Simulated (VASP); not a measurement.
# CrN in VASP: further runs, part 2 of 2

VASP 6.6.1. The steps go on from the part before.

**3. Relaxation of the atoms, PBE, collinear spin, ferromagnetic start**

File INCAR:

```
SYSTEM = CrN
PREC     = Accurate       ! precision mode
ENCUT    = 900            ! plane-wave cutoff, eV
EDIFF    = 1E-6           ! SCF threshold, eV
ISMEAR   = -1             ! smearing method
SIGMA    = 0.05           ! smearing width, eV
LREAL    = .FALSE.        ! projectors in reciprocal space
LASPH    = .TRUE.         ! aspherical terms in the spheres
NELM     = 120            ! most SCF steps
ALGO     = Normal         ! electronic algorithm
ISIF     = 2              ! what is computed and relaxed
LWAVE    = .FALSE.        ! write WAVECAR
LCHARG   = .FALSE.        ! write CHGCAR
ISPIN    = 2              ! spin polarisation
MAGMOM   = 3 0            ! initial moments
LORBIT   = 11             ! projections on sites
LMAXMIX  = 4              ! l up to which the mixer works
LDIPOL   = .TRUE.       
IDIPOL   = 3            
DIPOL    = 0.5 0.5 0.294
GGA      = PE             ! functional
IBRION   = 2              ! ionic algorithm
NSW      = 60             ! ionic steps
EDIFFG   = -0.005         ! ionic threshold
```

File KPOINTS:

```
regular mesh
0
G
  7 7 1
  0 0 0
```

File POSCAR:

```
CrN
1.0
    2.7241200000      0.0000000000      0.0000000000
    0.0000000000      2.7241200000      0.0000000000
    0.0000000000      0.0000000000     23.8000000000
Cr N
1 1
Selective dynamics
Direct
    0.5000000000      0.5000000000      0.2941200000  F F F
    0.0000000000      0.0000000000      0.2941200000  T T T
```

Potentials or basis: VASP PAW PBE potentials, release 64 (Cr, N).

The run is started by

```bash
$ cat potpaw_PBE.64/Cr/POTCAR potpaw_PBE.64/N/POTCAR > POTCAR
$ mpirun -np 1 vasp_std > vasp.out
```

OUTCAR:

```text
SYSTEM = CrN
   PREC = Accurate
   ENCUT = 900
   EDIFF = 1E-6
   ISMEAR = -1
   LREAL = .FALSE.
   LASPH = .TRUE.
   NELM = 120
   ISIF = 2
   ISPIN = 2
   LORBIT = 11
   GGA = PE
   IBRION = 2
   NSW = 60
   EDIFFG = -0.005

 ion  position               nearest neighbor table
   1  0.500  0.500  0.294-   2 1.93   2 1.93   2 1.93   2 1.93
   2  0.000  0.000  0.294-   1 1.93   1 1.93   1 1.93   1 1.93

  LATTYP: Found a simple tetragonal cell.
 ALAT       =     2.7241200000
 C/A-ratio  =     8.7367663686

  Lattice vectors:

 A1 = (   2.7241200000,   0.0000000000,   0.0000000000)
 A2 = (   0.0000000000,   2.7241200000,   0.0000000000)
 A3 = (   0.0000000000,   0.0000000000,  23.8000000000)

Analysis of symmetry for initial positions (statically):
=====================================================================
 Subroutine PRICEL returns:
 Original cell was already a primitive cell.

[... 484 lines left out ...]
------------------------ aborting loop because EDIFF is reached ----------------------------------------

 vacuum level on the upper side and lower side of the slab       (xc-potential included)        -0.162        -0.192

  FORCE on cell =-STRESS in cart. coord.  units (eV):
  Direction    XX          YY          ZZ          XY          YZ          ZX
  --------------------------------------------------------------------------------------
  -------------------------------------------------------------------------------------
  Total        0.5080945      0.5080945     -0.0038986      0.0000000      0.0000000      0.0000000
  in kB        4.6092013      4.6092013     -0.0353664      0.0000000      0.0000000      0.0000000
  external PRESSURE =       3.0610121 kB  Pullay stress =       0.0000000 kB

 VOLUME and BASIS-vectors are now :
 -----------------------------------------------------------------------------
  energy-cutoff  :      900.00
  volume of cell :      176.62
      direct lattice vectors                 reciprocal lattice vectors
     2.724120000  0.000000000  0.000000000     0.367091024  0.000000000  0.000000000
     0.000000000  2.724120000  0.000000000     0.000000000  0.367091024  0.000000000
     0.000000000  0.000000000 23.800000000     0.000000000  0.000000000  0.042016807

 POSITION                                       TOTAL-FORCE (eV/Angst)
 -----------------------------------------------------------------------------------
      1.36206      1.36206      7.00006         0.000000      0.000000      0.000000
      0.00000      0.00000      7.00006         0.000000     -0.000000     -0.000000
 -----------------------------------------------------------------------------------
    total drift:                                0.000000      0.000000     -0.000003

  FREE ENERGIE OF THE ION-ELECTRON SYSTEM (eV)
  ---------------------------------------------------
  free  energy   TOTEN  =       -17.8020459297 eV

  energy  without entropy=      -17.7918149019  energy(sigma->0) =      -17.79693042

 reached required accuracy - stopping structural energy minimisation

 vacuum level on the upper side and lower side of the slab         1.072         1.074

 total charge

# of ion       s       p       d       tot
------------------------------------------
    1        0.453   0.745   4.454   5.653
    2        1.262   2.431   0.000   3.692
--------------------------------------------------
tot          1.715   3.176   4.454   9.346

 magnetization (x)

# of ion       s       p       d       tot
------------------------------------------
    1        0.057   0.020   2.349   2.426
    2       -0.009  -0.116   0.000  -0.125
--------------------------------------------------
tot          0.048  -0.096   2.349   2.301
```

OSZICAR:

```text
N       E                     dE             d eps       ncg     rms          rms(c)
DAV:   1     0.105274887044E+03    0.10527E+03   -0.46278E+03   440   0.108E+03
DAV:   2     0.118601830431E+01   -0.10409E+03   -0.93815E+02   556   0.178E+02
[... 25 lines left out ...]
DAV:  28    -0.178020311444E+02   -0.15452E-04   -0.13870E-06   437   0.904E-03    0.303E-03
DAV:  29    -0.178020369498E+02   -0.58054E-05   -0.41242E-07   350   0.825E-03    0.143E-03
DAV:  30    -0.178020417666E+02   -0.48168E-05   -0.19044E-07   336   0.416E-03    0.895E-04
DAV:  31    -0.178020436970E+02   -0.19303E-05   -0.64067E-08   349   0.323E-03    0.467E-04
DAV:  32    -0.178020451596E+02   -0.14626E-05   -0.61676E-08   304   0.144E-03    0.289E-04
DAV:  33    -0.178020459297E+02   -0.77007E-06   -0.26153E-08   337   0.118E-03
   1 F= -.17802046E+02 E0= -.17796930E+02  d E =-.178020E+02  mag=     2.4886
```

CONTCAR:

```text
CrN
   1.00000000000000
     2.7241200000000001    0.0000000000000000    0.0000000000000000
     0.0000000000000000    2.7241200000000001    0.0000000000000000
     0.0000000000000000    0.0000000000000000   23.8000000000000007
  Cr              N
     1     1
Selective dynamics
Direct
     0.5000000000000000    0.5000000000000000    0.2941199999999995   F   F   F
     0.0000000000000000    0.0000000000000000    0.2941199999999995   T   T   T

  0.00000000E+00  0.00000000E+00  0.00000000E+00
  0.00000000E+00  0.00000000E+00  0.00000000E+00
```

It took 2.6 min on 1 thread of Intel Xeon 6975P-C (Granite Rapids), shared host; peak memory 0.64 GiB.

What came out:

- Free energy: -17.8020 eV
- Band gap on the k mesh: none (metal or under the smearing width)
- Net moment: 2.49 μB per cell
- Site moments: Cr +2.43; N -0.12 μB
- Valence electrons inside the program's atomic spheres: Cr 5.65; N 3.69

Final structure:
```
Cr N
1.0
     2.72412    0.00000    0.00000
     0.00000    2.72412    0.00000
     0.00000    0.00000   23.80000
Cr N
1 1
Cartesian
  1.3621 1.3621 7.0001
  0.0000 0.0000 7.0001
```

Levels at points of the mesh, in eV from the Fermi level:
Spin up:
```
           k point  band 3  band 4  band 5  band 6  band 7  band 8  band 9  band 10  band 11
(0.00, 0.00, 0.00)   -3.89   -2.39   -1.75   -1.75   -1.16   -1.16   -1.07     2.78     2.86
```
Spin down:
| k point | band 1 | band 2 | band 3 | band 4 | band 5 | band 6 | band 7 | band 8 |
| --- | --- | --- | --- | --- | --- | --- | --- | --- |
| (0.00, 0.00, 0.00) | -16.45 | -4.44 | -2.20 | -1.82 | -1.82 | -0.28 | 0.56 | 1.40 |

Caveat: the relaxation stopped at its first step, so nothing moved; only a ferromagnetic start was run, and an antiferromagnetic order may lie lower in energy. With open d or f shells a metallic result of PBE can be an artefact of self-interaction; +U or a hybrid may open a gap.

**4. Relaxation of the atoms, PBE, collinear spin, ferromagnetic start**

INCAR is that of step 3.

KPOINTS is that of step 3.

POSCAR is that of step 3.

Potentials or basis: VASP PAW PBE potentials, release 64 (Cr_pv, N).

The run is started by

```bash
$ cat potpaw_PBE.64/Cr_pv/POTCAR potpaw_PBE.64/N/POTCAR > POTCAR
$ mpirun -np 1 vasp_std > vasp.out
```

Run time: 3.4 min. Hardware: 1 thread of Intel Xeon 6975P-C (Granite Rapids), shared host; peak memory 0.65 GiB.

It converged, with:

| Property | Result |
| --- | --- |
| Free energy | -17.8804 eV |
| Band gap on the k mesh | none (metal or under the smearing width) |
| Net moment | 2.46 μB per cell |
| Site moments | Cr +2.37; N -0.12 μB |
| Valence electrons inside the program's atomic spheres | Cr 10.93; N 3.70 |

Final structure:
```
CELL_PARAMETERS angstrom
2.72412 0.00000 0.00000
0.00000 2.72412 0.00000
0.00000 0.00000 23.80000
ATOMIC_POSITIONS crystal
Cr 0.50000 0.50000 0.29412
N 0.00000 0.00000 0.29412
```

Levels at points of the mesh, in eV from the Fermi level:
Spin up:
| k point | band 8 | band 9 | band 10 | band 11 | band 12 | band 13 |
| --- | --- | --- | --- | --- | --- | --- |
| (0.00, 0.00, 0.00) | -1.80 | -1.80 | -1.14 | -1.14 | -1.04 | 2.80 |
Spin down:
| k point | band 3 | band 4 | band 5 | band 6 | band 7 | band 8 | band 9 | band 10 | band 11 | band 12 |
| --- | --- | --- | --- | --- | --- | --- | --- | --- | --- | --- |
| (0.00, 0.00, 0.00) | -41.81 | -16.46 | -4.45 | -2.24 | -1.85 | -1.85 | -0.30 | 0.55 | 1.39 | 1.39 |

Caveat: the relaxation stopped at its first step, so nothing moved; only a ferromagnetic start was run, and an antiferromagnetic order may lie lower in energy.
